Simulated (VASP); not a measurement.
# YTe (Fm-3m) in VASP: single point with PBEsol

Aim: the single point of YTe with PBEsol.

Program: VASP 6.6.1. These are calculated values, not measurements. Logs are shortened: lines on timing, memory, paths and dates and some standing lists are left out, and cuts for length are marked.

## 1. The crystal as given

Symmetry: Fm-3m, No. 225, cubic system. The conventional cell has a = 6.080 Å, b = 6.080 Å, c = 6.080 Å, α = 90.00°, β = 90.00°, γ = 90.00°. Y (site symmetry m-3m) has 6 Te at 3.04 Å as nearest neighbours. Te (site symmetry m-3m) is surrounded by 6 Y at 3.04 Å.

The cell was built by a generator and needn't be a form met in nature.

## 2. Single point, PBEsol

Input file INCAR:

```
PREC = Accurate
ENCUT = 520
EDIFF = 1E-6
ISMEAR = 0
SIGMA = 0.1
LREAL = F
LASPH = T
NELM = 100
ALGO = Fast
ISIF = 2
LWAVE = F
LCHARG = F
GGA = PS
NBANDS = 34
```

Input file KPOINTS:

```
Automatic mesh
0
Gamma
  9 9 4
```

Input file POSCAR:

```
YTe
1.0
    4.2992088787      0.0000002887      0.0000000000
   -2.1496046893      3.7232239608      0.0000000000
    0.0000000000      0.0000000000     10.5308690000
Y Te
3 3
Direct
    0.0000000000      0.0000000000      0.0000000000
    0.3333333333      0.6666666667      0.3333333333
    0.6666666667      0.3333333333      0.6666666667
    0.6666666667      0.3333333333      0.1666666667
    0.0000000000      0.0000000000      0.5000000000
    0.3333333333      0.6666666667      0.8333333333
```

Potentials or basis: VASP PAW PBE potentials, release 64 (Y_sv, Te).

Launch:

```console
$ cat potpaw_PBE.64/Y_sv/POTCAR potpaw_PBE.64/Te/POTCAR > POTCAR
$ mpirun -np 1 vasp_std > vasp.out
```

OUTCAR:

```text
PREC = Accurate
   ENCUT = 520
   EDIFF = 1E-6
   ISMEAR = 0
   LREAL = F
   LASPH = T
   NELM = 100
   ISIF = 2
   GGA = PS

 ion  position               nearest neighbor table
   1  0.000  0.000  0.000-   4 3.04   6 3.04   6 3.04   4 3.04   4 3.04   6 3.04   2 4.30   3 4.30
                             2 4.30   3 4.30   2 4.30   3 4.30
   2  0.333  0.667  0.333-   4 3.04   4 3.04   5 3.04   4 3.04   5 3.04   5 3.04   1 4.30   1 4.30
                             1 4.30   3 4.30   3 4.30   3 4.30
   3  0.667  0.333  0.667-   6 3.04   6 3.04   5 3.04   6 3.04   5 3.04   5 3.04   1 4.30   1 4.30
                             1 4.30   2 4.30   2 4.30   2 4.30
   4  0.667  0.333  0.167-   2 3.04   2 3.04   1 3.04   2 3.04   1 3.04   1 3.04
   5  0.000  0.000  0.500-   2 3.04   3 3.04   2 3.04   3 3.04   3 3.04   2 3.04
   6  0.333  0.667  0.833-   3 3.04   3 3.04   1 3.04   3 3.04   1 3.04   1 3.04

  LATTYP: Found a hexagonal cell.
 ALAT       =     4.2992088787
 C/A-ratio  =     2.4494899636

  Lattice vectors:

 A1 = (   4.2992088787,   0.0000002887,   0.0000000000)
 A2 = (  -2.1496046893,   3.7232239608,   0.0000000000)
 A3 = (   0.0000000000,   0.0000000000,  10.5308690000)

Analysis of symmetry for initial positions (statically):
=====================================================================
 Subroutine PRICEL returns following result:

  LATTYP: Found a face centered cubic cell.
 ALAT       =     6.0799998686

  Lattice vectors:

 A1 = (   2.1496045225,  -1.2410745572,   3.5102896663)
 A2 = (  -0.0000001668,   2.4821494036,   3.5102896663)
 A3 = (  -2.1496043556,  -1.2410748463,   3.5102896674)

   3 primitive cells build up your supercell.

 Routine SETGRP: Setting up the symmetry group for a
 hexagonal supercell.

 Subroutine GETGRP returns: Found 12 space group operations
 (whereof 12 operations were pure point group operations)
 out of a pool of 24 trial point group operations.

The static configuration has the point symmetry D_3d.

Analysis of symmetry for dynamics (positions and initial velocities):
=====================================================================
 Subroutine PRICEL returns following result:

  LATTYP: Found a face centered cubic cell.
 ALAT       =     6.0799998686

  Lattice vectors:

 A1 = (   2.1496045225,  -1.2410745572,   3.5102896663)
 A2 = (  -0.0000001668,   2.4821494036,   3.5102896663)
[... 112 lines left out ...]
   LREAL  =      F    real-space projection
   EDIFFG = 0.1E-04   stopping-criterion for IOM
   NSW    =      0    number of steps for IOM
   IBRION =     -1    ionic relax: 0-MD 1-quasi-New 2-CG
   NFREE  =      0    steps in history (QN), initial steepest desc. (CG)
   ISIF   =      2    stress and relaxation
   ISYM   =      2    0-nonsym 1-usesym 2-fastsym
   POTIM  = 0.5000    time-step for ionic-motion
   TEBEG  =    0.0;   TEEND  =   0.0 temperature during run
   PSTRESS=    0.0 pullay stress
   NELECT =      51.0000    total number of electrons
   NUPDOWN=      -1.0000    fix difference up-down
   EMIN   =  10.00;   EMAX   =-10.00  energy-range for DOS
   EFERMI =   0.00;   METHOD = LEGACY
   ISMEAR =     0;   SIGMA  =   0.10  broadening in eV -4-tet -1-fermi 0-gaus
   EFERMI_NEDOS =   21; number of points for ismear=-14 and -15
   IALGO  =     68    algorithm
   IMIX   =      4    mixing-type and parameters
     AMIX     =   0.40;   BMIX     =  1.00
     AMIX_MAG =   1.60;   BMIX_MAG =  1.00
  volume/ion in A,a.u.               =      28.09       189.59
  Fermi-wavevector in a.u.,A,eV,Ry     =   1.099025  2.076856 16.433878  1.207856
  Thomas-Fermi vector in A             =   2.235413
   LORBIT       =      0    0 simple, 1 ext, 2 COOP (PROOUT), +10 PAW based schemes
   GGA     = PS    functional components
   LHFCALC =     F    Hartree Fock is set to
   AEXX    =    0.0000 exact exchange contribution
   IVDW    =     0    specifies the selected vdW correction
   LEPSILON=     F    determine dielectric tensor
   LRPA    =     F    only Hartree local field effects (RPA)
 non-spin polarized calculation
 RMM-DIIS sequential band-by-band and
 Gauss-broadening in eV      SIGMA  =   0.10
  energy-cutoff  :      520.00
  volume of cell :      168.57
 maximum number of plane-waves:      4563
   NGX = 15   NGY = 15   NGZ = 39

 number of electron      51.0000000 magnetization

 Free energy of the ion-electron system (eV)
  ---------------------------------------------------
  ext. energy  EPLUGINS =         0.00000000
  ---------------------------------------------------
  free energy    TOTEN  =       -39.29240146 eV

  energy without entropy =      -39.27724467  energy(sigma->0) =      -39.28482307

 E-fermi :   6.9389     XC(G=0): -10.0736

 val. band max:        6.9373059902   @ k =   0.2222   0.1111   0.2500
 cond. band min:       6.9483497619   @ k =   0.1111   0.0000   0.0000
 fundamental gap:      0.0110437716
 Fermi energy:         6.9389371704

 k-point     1 :       0.0000    0.0000    0.0000
  band No.  band energies     occupation
      1     -36.7130      2.00000
      2     -36.7076      2.00000
      3     -36.7076      2.00000
      4     -16.8464      2.00000
      5     -16.8464      2.00000
      6     -16.7379      2.00000
[... 877 lines left out ...]
     33       8.9550      0.00000
     34       9.1229      0.00000

 [... further k-points ...]

------------------------ aborting loop because EDIFF is reached ----------------------------------------

  FORCE on cell =-STRESS in cart. coord.  units (eV):
  Direction    XX          YY          ZZ          XY          YZ          ZX
  --------------------------------------------------------------------------------------
  -------------------------------------------------------------------------------------
  Total        0.0123544      0.0123544      0.1008488      0.0000000     -0.0000000      0.0000000
  in kB        0.1174249      0.1174249      0.9585384      0.0000000     -0.0000000      0.0000000
  external PRESSURE =       0.3977960 kB  Pullay stress =       0.0000000 kB

 VOLUME and BASIS-vectors are now :
 -----------------------------------------------------------------------------
  energy-cutoff  :      520.00
  volume of cell :      168.57
      direct lattice vectors                 reciprocal lattice vectors
     4.299208879  0.000000289  0.000000000     0.232600925  0.134292227  0.000000000
    -2.149604689  3.723223961  0.000000000    -0.000000018  0.268584424  0.000000000
     0.000000000  0.000000000 10.530869000     0.000000000  0.000000000  0.094958925

 POSITION                                       TOTAL-FORCE (eV/Angst)
 -----------------------------------------------------------------------------------
      0.00000      0.00000      0.00000         0.000000      0.000000      0.000000
     -0.00000      2.48215      3.51029        -0.000000      0.000000      0.000000
      2.14960      1.24107      7.02058         0.000000     -0.000000     -0.000000
      2.14960      1.24107      1.75514        -0.000000      0.000000     -0.000000
      0.00000      0.00000      5.26543        -0.000000      0.000000      0.000000
     -0.00000      2.48215      8.77572        -0.000000      0.000000      0.000000
 -----------------------------------------------------------------------------------
    total drift:                               -0.000000      0.000000     -0.000000

  FREE ENERGIE OF THE ION-ELECTRON SYSTEM (eV)
  ---------------------------------------------------
  free  energy   TOTEN  =       -39.2924014605 eV

  energy  without entropy=      -39.2772446709  energy(sigma->0) =      -39.28482307
```

OSZICAR:

```text
N       E                     dE             d eps       ncg     rms          rms(c)
DAV:   1     0.272770256118E+03    0.27277E+03   -0.23256E+04  2924   0.136E+03
DAV:   2    -0.179701627218E+02   -0.29074E+03   -0.28275E+03  3556   0.307E+02
DAV:   3    -0.392260312911E+02   -0.21256E+02   -0.21016E+02  4424   0.589E+01
[... 23 lines left out ...]
RMM:  27    -0.392924631830E+02    0.39321E-03   -0.11488E-03  5444   0.109E-01    0.178E-01
RMM:  28    -0.392924045725E+02    0.58611E-04   -0.36068E-04  4856   0.564E-02    0.790E-02
RMM:  29    -0.392924009744E+02    0.35981E-05   -0.81870E-05  4568   0.285E-02    0.473E-02
RMM:  30    -0.392924013503E+02   -0.37588E-06   -0.18155E-05  3928   0.124E-02    0.180E-02
RMM:  31    -0.392924014605E+02   -0.11021E-06   -0.46145E-06  3281   0.647E-03
   1 F= -.39292401E+02 E0= -.39284823E+02  d E =-.151568E-01
```

Run time: 6 min. Hardware: 1 thread of Intel Xeon 6975P-C (Granite Rapids), shared host; peak memory 0.42 GiB.

Results:

```yaml
Free_energy: -39.2924 eV
Pressure: 0.0 GPa
Band_gap_on_the_k_mesh: none (metal or under the smearing width)
```

Levels at points of the mesh, in eV from the Fermi level:
```csv
k point,band 21,band 22,band 23,band 24,band 25,band 26,band 27,band 28,band 29,band 30
"(0.00, 0.00, 0.00)",-3.85,-2.17,-2.17,-2.17,-0.28,-0.28,-0.28,0.35,0.35,0.53
"(0.00, 0.00, 0.50)",-2.97,-2.97,-2.97,-2.97,0.02,0.02,0.12,0.12,0.12,0.12
```

Caveat: the PAW data sets were made with another functional, which shifts forces and pressure a little; the run breaks the cell's symmetry a little. The run has no spin-orbit coupling, so splittings on Te are missing.
